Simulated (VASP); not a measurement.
TlGa:

```
CELL_PARAMETERS angstrom
0.00000 3.02488 3.02488
3.02488 0.00000 3.02488
3.02488 3.02488 0.00000
ATOMIC_POSITIONS crystal
Tl 0.00000 0.00000 0.00000
Ga 0.50000 0.50000 0.50000
```

The cell was built by a generator and needn't be a form met in nature.

Base run:

```yaml
Program: VASP 6.6.1
Functional: PBE
Potentials_or_basis: VASP PAW PBE potentials, release 64 (Tl_d, Ga_d)
Cutoff: 520 eV
k_mesh: 8 × 8 × 8
Occupations: fermi-dirac, width 0.05 eV
Spin: no spin polarisation
```

Its results: band gap on the k mesh none (metal or under the smearing width); pressure -0.7 GPa.

**Question.** The run is repeated on the same cell with these changes: functional from PBE to r2SCAN; further incar settings from ALGO = Normal; EDIFF = 1e-07; NBANDS = 20 to ALGO = Normal; EDIFF = 1e-06. What comes out?

**Answer.** Band gap on the k mesh none (metal or under the smearing width); pressure -2.5 GPa.

Caveats: the PAW data sets were made with another functional, which shifts forces and pressure a little (some runs).

Wall-clock times with 2 atoms in the input: PBE single point, 11 s on one MPI rank of Intel Xeon 6975P-C (Granite Rapids); r2SCAN single point, 63 s on one MPI rank of Intel Xeon Platinum 8375C (Ice Lake). The times give a sense of scale, and aren't a controlled comparison. The hosts were shared, so the times are rough.
